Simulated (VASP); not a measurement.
# ReTc (Imma) in VASP: further runs, part 2 of 2

VASP 6.6.1. Earlier steps stand in the parts before.

## (4) Single point, PBEsol

File INCAR:

```
PREC = Accurate
ENCUT = 600
EDIFF = 1E-6
ISMEAR = -1
SIGMA = 0.1
LREAL = F
LASPH = T
NELM = 120
ALGO = Normal
ISIF = 2
LWAVE = F
LCHARG = F
GGA = PS
NBANDS = 50
GGA_COMPAT = F
```

File KPOINTS:

```
regular mesh
0
Gamma
  4 4 4
```

File POSCAR:

```
ReTc
1.0
   -0.0000178538      3.8563305695      3.8582494362
    3.8563305695     -0.0000178538      3.8582494362
    3.8563127157      3.8563127157      0.0000000000
Tc Re
4 4
Direct
    0.0000000000      0.0000000000      0.0000000000
    0.0000000000      0.5000000000      0.5000000000
    0.5000000000      0.0000000000      0.5000000000
    0.5000000000      0.5000000000      0.5000000000
    0.0000000000      0.0000000000      0.5000000000
    0.0000000000      0.5000000000      0.0000000000
    0.5000000000      0.0000000000      0.0000000000
    0.5000000000      0.5000000000      0.0000000000
```

Potentials or basis: VASP PAW PBE potentials, release 64 (Tc_pv, Re).

Run with:

```bash
cat potpaw_PBE.64/Tc_pv/POTCAR potpaw_PBE.64/Re/POTCAR > POTCAR
mpirun -np 1 vasp_std > vasp.out
```

OUTCAR:

```text
PREC = Accurate
   ENCUT = 600
   EDIFF = 1E-6
   ISMEAR = -1
   LREAL = F
   LASPH = T
   NELM = 120
   ISIF = 2
   GGA = PS

 ion  position               nearest neighbor table
   1  0.000  0.000  0.000-   5 2.73   5 2.73   8 2.73   8 2.73   6 2.73   7 2.73   7 2.73   6 2.73
                             2 2.73   3 2.73   2 2.73   3 2.73
   2  0.000  0.500  0.500-   6 2.73   6 2.73   3 2.73   3 2.73   4 2.73   5 2.73   5 2.73   4 2.73
                             8 2.73   1 2.73   1 2.73   8 2.73
   3  0.500  0.000  0.500-   7 2.73   7 2.73   2 2.73   2 2.73   4 2.73   4 2.73   5 2.73   5 2.73
[... 1494 lines left out ...]
  Total       -0.0534410     -0.0534410     -0.0866863      0.0306666     -0.0004258     -0.0004257
  in kB       -0.7461326     -0.7461326     -1.2102981      0.4281612     -0.0059443     -0.0059441
  external PRESSURE =      -0.9008544 kB  Pullay stress =       0.0000000 kB

 VOLUME and BASIS-vectors are now :
 -----------------------------------------------------------------------------
  energy-cutoff  :      600.00
  volume of cell :      114.75
      direct lattice vectors                 reciprocal lattice vectors
    -0.000017854  3.856330569  3.858249436    -0.129656334  0.129656334  0.129592451
     3.856330569 -0.000017854  3.858249436     0.129656334 -0.129656334  0.129592451
     3.856312716  3.856312716  0.000000000     0.129657535  0.129657535 -0.129592451

 POSITION                                       TOTAL-FORCE (eV/Angst)
 -----------------------------------------------------------------------------------
      0.00000      0.00000      0.00000         0.000000     -0.000000     -0.000000
      3.85632      1.92815      1.92912         0.000000     -0.000000     -0.000000
      1.92815      3.85632      1.92912         0.000000     -0.000000     -0.000000
      3.85631      3.85631      3.85825        -0.000000      0.000000     -0.000000
      1.92816      1.92816      0.00000         0.000000     -0.000000     -0.000000
      1.92817     -0.00001      1.92912         0.000000     -0.000000     -0.000000
     -0.00001      1.92817      1.92912         0.000000      0.000000     -0.000000
      1.92816      1.92816      3.85825         0.000000     -0.000000      0.000000
 -----------------------------------------------------------------------------------
    total drift:                               -0.000000     -0.000000      0.000000

  FREE ENERGIE OF THE ION-ELECTRON SYSTEM (eV)
  ---------------------------------------------------
  free  energy   TOTEN  =       -98.1082487934 eV

  energy  without entropy=      -97.8444973860  energy(sigma->0) =      -97.97637309
```

stdout:

```text
POSCAR found type information on POSCAR TcRe
 POSCAR found :  2 types and       8 ions
 scaLAPACK will be used
 -----------------------------------------------------------------------------
|                                                                             |
|                                                                             |
[... 26 lines left out ...]
|                                                                             |
 -----------------------------------------------------------------------------

 LDA part: xc-table for (Slater+PW92), standard interpolation
 POSCAR, INCAR and KPOINTS ok, starting setup
 FFT: planning ... GRIDC
 FFT: planning ... GRID_SOFT
 FFT: planning ... GRID
 WAVECAR not read
 entering main loop
```

Run time: 12 min. Hardware: 1 thread of AMD EPYC 7R43 (Zen 3), shared host; peak memory 0.35 GiB.

What came out:

```
Free energy            : -98.1082 eV
Pressure               : -0.1 GPa
Band gap on the k mesh : zero (bands 40 and 41 overlap by 1.63 eV)
```

Levels at points of the mesh, in eV from the Fermi level:
```
           k point  band 36  band 37  band 38  band 39  band 40  band 41  band 42  band 43  band 44  band 45
(0.00, 0.00, 0.00)     0.69     0.70     0.84     0.99     1.00     2.84     3.02     3.09     3.25     3.32
(0.50, 0.00, 0.00)    -1.50    -1.49    -1.49    -0.03    -0.03     0.04     0.04     0.17     0.17     1.16
(0.50, 0.50, 0.00)    -1.09    -0.62    -0.49    -0.48    -0.33     0.17     0.23     0.23     0.23     0.24
(0.00, 0.00, 0.50)    -1.50    -1.50    -1.49    -0.11     0.01     0.01     0.09     0.10     0.27     1.03
(0.50, 0.50, 0.50)    -1.50    -1.50    -1.49    -0.11     0.01     0.01     0.09     0.10     0.27     1.03
(0.50, 0.00, 0.50)    -1.08    -0.61    -0.50    -0.47    -0.35     0.09     0.10     0.19     0.29     0.33
```

Caveat: the PAW data sets were made with another functional, which shifts forces and pressure a little; spin-orbit coupling is left out, which moves the levels of the heavy elements.

## (5) Relaxation of cell and atoms, PBEsol

This run uses another cell than the first one, of 14.49 Å³/atom.

File INCAR:

```
ALGO     = Normal         # electronic algorithm
EDIFF    = 1E-7           # SCF threshold, eV
EDIFFG   = -0.03          # ionic threshold
ENCUT    = 600            # plane-wave cutoff, eV
GGA      = PS             # functional
GGA_COMPAT= F            
IBRION   = 2              # ionic algorithm
ISIF     = 3              # what is computed and relaxed
ISMEAR   = -1             # smearing method
LASPH    = T              # aspherical terms in the spheres
LCHARG   = F              # write CHGCAR
LREAL    = F              # projectors in reciprocal space
LWAVE    = F              # write WAVECAR
NELM     = 120            # most SCF steps
NELMIN   = 4            
NSW      = 80             # ionic steps
PREC     = Accurate       # precision mode
SIGMA    = 0.1            # smearing width, eV
```

File KPOINTS:

```
k-points
0
Gamma
  4 4 4
```

POSCAR: that of step 4 with these lines changed.

```diff
@@ -2,5 +2,5 @@
 1.0
-   -0.0000178538      3.8563305695      3.8582494362
-    3.8563305695     -0.0000178538      3.8582494362
-    3.8563127157      3.8563127157      0.0000000000
+    0.0000000000      3.8700000000      3.8700000000
+    3.8700000000      0.0000000000      3.8700000000
+    3.8700000000      3.8700000000      0.0000000000
 Tc Re
```

Potentials or basis: VASP PAW PBE potentials, release 64 (Tc_pv, Re).

Run with:

```bash
cat potpaw_PBE.64/Tc_pv/POTCAR potpaw_PBE.64/Re/POTCAR > POTCAR
mpirun -np 1 vasp_std > vasp.out
```

OUTCAR:

```text
EDIFF = 1E-7
   EDIFFG = -0.03
   ENCUT = 600
   GGA = PS
   IBRION = 2
   ISIF = 3
   ISMEAR = -1
   LASPH = T
   LREAL = F
   NELM = 120
   NELMIN = 4
   NSW = 80
   PREC = Accurate

 ion  position               nearest neighbor table
   1  0.000  0.000  0.000-   5 2.74   6 2.74   7 2.74   2 2.74   3 2.74   5 2.74   2 2.74   6 2.74
                             8 2.74   3 2.74   7 2.74   8 2.74
   2  0.000  0.500  0.500-   4 2.74   5 2.74   6 2.74   1 2.74   6 2.74   8 2.74   1 2.74   3 2.74
                             5 2.74   3 2.74   4 2.74   8 2.74
   3  0.500  0.000  0.500-   4 2.74   5 2.74   7 2.74   1 2.74   7 2.74   8 2.74   2 2.74   4 2.74
                             8 2.74   1 2.74   2 2.74   5 2.74
   4  0.500  0.500  0.500-   2 2.74   3 2.74   8 2.74   6 2.74   7 2.74   8 2.74   3 2.74   5 2.74
                             7 2.74   2 2.74   5 2.74   6 2.74
   5  0.000  0.000  0.500-   1 2.74   2 2.74   3 2.74   1 2.74   6 2.74   7 2.74   2 2.74   4 2.74
                             6 2.74   3 2.74   4 2.74   7 2.74
   6  0.000  0.500  0.000-   1 2.74   2 2.74   8 2.74   2 2.74   4 2.74   5 2.74   1 2.74   5 2.74
                             7 2.74   4 2.74   7 2.74   8 2.74
   7  0.500  0.000  0.000-   1 2.74   3 2.74   8 2.74   3 2.74   4 2.74   5 2.74   4 2.74   6 2.74
                             8 2.74   1 2.74   5 2.74   6 2.74
   8  0.500  0.500  0.000-   4 2.74   6 2.74   7 2.74   2 2.74   3 2.74   4 2.74   1 2.74   3 2.74
                             7 2.74   1 2.74   2 2.74   6 2.74

  LATTYP: Found a face centered cubic cell.
 ALAT       =     7.7400000000

  Lattice vectors:

 A1 = (   0.0000000000,   3.8700000000,   3.8700000000)
 A2 = (   3.8700000000,   0.0000000000,   3.8700000000)
 A3 = (   3.8700000000,   3.8700000000,   0.0000000000)

Analysis of symmetry for initial positions (statically):
=====================================================================
 Subroutine PRICEL returns:
 Original cell was already a primitive cell.

 Routine SETGRP: Setting up the symmetry group for a
 face centered cubic supercell.

 Subroutine GETGRP returns: Found  8 space group operations
 (whereof  4 operations were pure point group operations)
 out of a pool of 48 trial point group operations.

The static configuration has the point symmetry C_2h.
 The point group associated with its full space group is D_2h.

Analysis of symmetry for dynamics (positions and initial velocities):
=====================================================================
 Subroutine PRICEL returns:
 Original cell was already a primitive cell.

 Routine SETGRP: Setting up the symmetry group for a
 face centered cubic supercell.

 Subroutine GETGRP returns: Found  8 space group operations
 (whereof  4 operations were pure point group operations)
 out of a pool of 48 trial point group operations.

The dynamic configuration has the point symmetry C_2h.
 The point group associated with its full space group is D_2h.

 Subroutine INISYM returns: Found  8 space group operations
 (whereof  4 operations are pure point group operations),
 and found     1 'primitive' translations

----------------------------------------------------------------------------------------

                                     Primitive cell

  volume of cell :     115.9212

  direct lattice vectors                    reciprocal lattice vectors
     0.000000000  3.870000000  3.870000000    -0.129198966  0.129198966  0.129198966
     3.870000000  0.000000000  3.870000000     0.129198966 -0.129198966  0.129198966
     3.870000000  3.870000000  0.000000000     0.129198966  0.129198966 -0.129198966

  length of vectors
     5.473006486  5.473006486  5.473006486     0.223779174  0.223779174  0.223779174
[... 41 lines left out ...]
     0.000000000  0.000000000  0.000000000

 Subroutine IBZKPT returns following result:
 ===========================================

 Found     18 irreducible k-points:

 Following reciprocal coordinates:
            Coordinates               Weight
  0.000000  0.000000  0.000000      1.000000
  0.250000  0.000000  0.000000      4.000000
  0.000000  0.000000  0.250000      4.000000
  0.500000  0.000000  0.000000      2.000000
  0.000000  0.000000  0.500000      2.000000
  0.250000  0.250000  0.000000      2.000000
[... 10 lines left out ...]
 -0.250000  0.500000  0.250000      4.000000
  0.250000 -0.250000  0.500000      2.000000
   k-points           NKPTS =     18   k-points in BZ     NKDIM =     18   number of bands    NBANDS=     48
   number of dos      NEDOS =    301   number of ions     NIONS =      8
   total plane-waves  NPLWV = 110592
   dimension x,y,z NGX =    48 NGY =   48 NGZ =   48
   dimension x,y,z NGXF=    96 NGYF=   96 NGZF=   96
   ions per type =               4   4
   NGX,Y,Z   is equivalent  to a cutoff of  14.58, 14.58, 14.58 a.u.
   NGXF,Y,Z  is equivalent  to a cutoff of  29.16, 29.16, 29.16 a.u.
 SYSTEM =  unknown system
   PREC   = accura    normal or accurate (medium, high low for compatibility)
   ISTART =      0    job   : 0-new  1-cont  2-samecut
   ICHARG =      2    charge: 1-file 2-atom 10-const
   ISPIN  =      1    spin polarized calculation?
   LNONCOLLINEAR =      F non collinear calculations
   LSORBIT =      F    spin-orbit coupling
   LASPH  =      T    aspherical Exc in radial PAW
   ENCUT  =  600.0 eV  44.10 Ry    6.64 a.u.  10.93 10.93 10.93*2*pi/ulx,y,z
   NELM   =    120;   NELMIN=  4; NELMDL= -5     # of ELM steps
   EDIFF  = 0.1E-06   stopping-criterion for ELM
   LREAL  =      F    real-space projection
   EDIFFG = -.3E-01   stopping-criterion for IOM
   NSW    =     80    number of steps for IOM
   IBRION =      2    ionic relax: 0-MD 1-quasi-New 2-CG
   NFREE  =      1    steps in history (QN), initial steepest desc. (CG)
   ISIF   =      3    stress and relaxation
   ISYM   =      2    0-nonsym 1-usesym 2-fastsym
   POTIM  = 0.5000    time-step for ionic-motion
   TEBEG  =    0.0;   TEEND  =   0.0 temperature during run
   PSTRESS=    0.0 pullay stress
   NELECT =      80.0000    total number of electrons
   NUPDOWN=      -1.0000    fix difference up-down
   EMIN   =  10.00;   EMAX   =-10.00  energy-range for DOS
   EFERMI =   0.00;   METHOD = LEGACY
   ISMEAR =    -1;   SIGMA  =   0.10  broadening in eV -4-tet -1-fermi 0-gaus
   EFERMI_NEDOS =   21; number of points for ismear=-14 and -15
   IALGO  =     38    algorithm
   IMIX   =      4    mixing-type and parameters
     AMIX     =   0.40;   BMIX     =  1.00
     AMIX_MAG =   1.60;   BMIX_MAG =  1.00
  volume/ion in A,a.u.               =      14.49        97.78
  Fermi-wavevector in a.u.,A,eV,Ry     =   1.446718  2.733900 28.476895  2.092993
  Thomas-Fermi vector in A             =   2.564755
   LORBIT       =      0    0 simple, 1 ext, 2 COOP (PROOUT), +10 PAW based schemes
   GGA     = PS    functional components
   LHFCALC =     F    Hartree Fock is set to
   AEXX    =    0.0000 exact exchange contribution
   IVDW    =     0    specifies the selected vdW correction
   LEPSILON=     F    determine dielectric tensor
   LRPA    =     F    only Hartree local field effects (RPA)
 conjugate gradient relaxation of ions
 non-spin polarized calculation
  energy-cutoff  :      600.00
  volume of cell :      115.92
 maximum number of plane-waves:      3895
 NGX is ok and might be reduce to    48
   NGX = 21   NGY = 21   NGZ = 21

--------------------------------------- Ionic step        1  -------------------------------------------

 number of electron      80.0000003 magnetization

 Free energy of the ion-electron system (eV)
  ---------------------------------------------------
  ext. energy  EPLUGINS =         0.00000000
  ---------------------------------------------------
  free energy    TOTEN  =       -98.09473574 eV

  energy without entropy =      -97.82749893  energy(sigma->0) =      -97.96111733

------------------------ aborting loop because EDIFF is reached ----------------------------------------

  FORCE on cell =-STRESS in cart. coord.  units (eV):
  Direction    XX          YY          ZZ          XY          YZ          ZX
  --------------------------------------------------------------------------------------
  -------------------------------------------------------------------------------------
  Total       -2.6788871     -2.6788871     -2.6344767      0.0327834     -0.0000000      0.0000000
  in kB      -37.0255999    -37.0255999    -36.4117916      0.4531085     -0.0000000      0.0000000
  external PRESSURE =     -36.8209971 kB  Pullay stress =       0.0000000 kB
[... 71 lines left out ...]
--------------------------------------- Ionic step        3  -------------------------------------------

 number of electron      80.0000000 magnetization

 Free energy of the ion-electron system (eV)
  ---------------------------------------------------
  ext. energy  EPLUGINS =         0.00000000
  ---------------------------------------------------
  free energy    TOTEN  =       -98.10863853 eV

  energy without entropy =      -97.84490975  energy(sigma->0) =      -97.97677414

 E-fermi :  10.5294     XC(G=0): -13.9486

 val. band max:       10.4987586472   @ k =   0.5000   0.0000   0.0000
 cond. band min:      10.5364003578   @ k =   0.0000   0.0000   0.5000
 fundamental gap:      0.0376417106
 Fermi energy:        10.5293780785

 k-point     1 :       0.0000    0.0000    0.0000
  band No.  band energies     occupation
      1     -28.9030      2.00000
      2     -28.7491      2.00000
      3     -28.5848      2.00000
      4     -28.5133      2.00000
      5     -28.4936      2.00000
      6     -28.3438      2.00000
[... 942 lines left out ...]
  FREE ENERGIE OF THE ION-ELECTRON SYSTEM (eV)
  ---------------------------------------------------
  free  energy   TOTEN  =       -98.1086385258 eV

  energy  without entropy=      -97.8449097462  energy(sigma->0) =      -97.97677414

 reached required accuracy - stopping structural energy minimisation
```

It took 26 min on 1 thread of AMD EPYC 7R43 (Zen 3), shared host; peak memory 0.33 GiB.

Results:

| Item | Value |
| --- | --- |
| Free energy | -98.1086 eV |
| Relaxed volume | 14.34 Å³/atom |
| Relaxed cell | a = 5.454 Å, b = 5.454 Å, c = 5.455 Å, α = 60.00°, β = 60.00°, γ = 60.00° |
| Space group after relaxing (to 0.1 Å) | Imma (No. 74) |
| Energy gained by relaxing | 1.7 meV/atom |
| Ionic steps | 3 |
| Pressure after relaxing | -0.1 GPa |
| Band gap on the k mesh | zero (bands 40 and 41 overlap by 1.62 eV) |

The path:
```csv
step,energy change (eV),largest force (eV/Å),pressure (GPa),volume (Å³)
1,0.0000,0.0000,-3.68,115.92
2,0.1826,0.0000,15.17,110.42
3,-0.0139,0.0000,-0.06,114.75
```

Final structure:
```cif
data_structure
_symmetry_space_group_name_H-M 'P 1'
_symmetry_Int_Tables_number 1
_cell_length_a 5.4545
_cell_length_b 5.4545
_cell_length_c 5.4546
_cell_angle_alpha 60.000
_cell_angle_beta 60.000
_cell_angle_gamma 59.995
_cell_volume 114.75
loop_
_atom_site_label
_atom_site_type_symbol
_atom_site_fract_x
_atom_site_fract_y
_atom_site_fract_z
_atom_site_occupancy
Tc1 Tc 0.00000 0.00000 0.00000 1
Tc2 Tc 0.00000 0.50000 0.50000 1
Tc3 Tc 0.50000 0.00000 0.50000 1
Tc4 Tc 0.50000 0.50000 0.50000 1
Re1 Re 0.00000 0.00000 0.50000 1
Re2 Re 0.00000 0.50000 0.00000 1
Re3 Re 0.50000 0.00000 0.00000 1
Re4 Re 0.50000 0.50000 0.00000 1
```

Caveat: the highest band is partly filled, so the run has too few bands; the PAW data sets were made with another functional, which shifts forces and pressure a little; spin-orbit coupling is left out, which moves the levels of the heavy elements.

## (6) The runs side by side

| task | cell | cutoff (eV) | gap on the mesh (eV) | pressure (GPa) | relaxed volume (Å³/atom) |
| --- | --- | --- | --- | --- | --- |
| single point | a = 5.455, b = 5.455, c = 5.454 Å, angles 60.0°, 8 atoms | 520 | none | -0.2 | - |
| relaxation of cell and atoms | relaxed from a = 5.455, b = 5.455, c = 5.454 Å, angles 60.0°, 8 atoms | 600 | none | -0.1 | 14.34 |
| single point | a = 5.455, b = 5.455, c = 5.454 Å, angles 60.0°, 8 atoms | 600 | none | -0.1 | - |
| relaxation of cell and atoms | relaxed from a = 5.473 Å, angles 60.0°, 8 atoms | 600 | none | -0.1 | 14.34 |

Alike in all rows: level PBEsol; potentials or basis VASP PAW PBE potentials, release 64 (Tc_pv, Re); no spin polarisation; k mesh 4 × 4 × 4; smearing fermi-dirac 0.1 eV.

Caveats: the PAW data sets were made with another functional, which shifts forces and pressure a little; spin-orbit coupling is left out, which moves the levels of the heavy elements; the highest band is partly filled, so the run has too few bands (at least some runs).

Total energies depend on the potentials used, so only differences within one code and one set of settings carry meaning.

The gap in the log of VASP goes by the Fermi energy; the results here count the filled bands.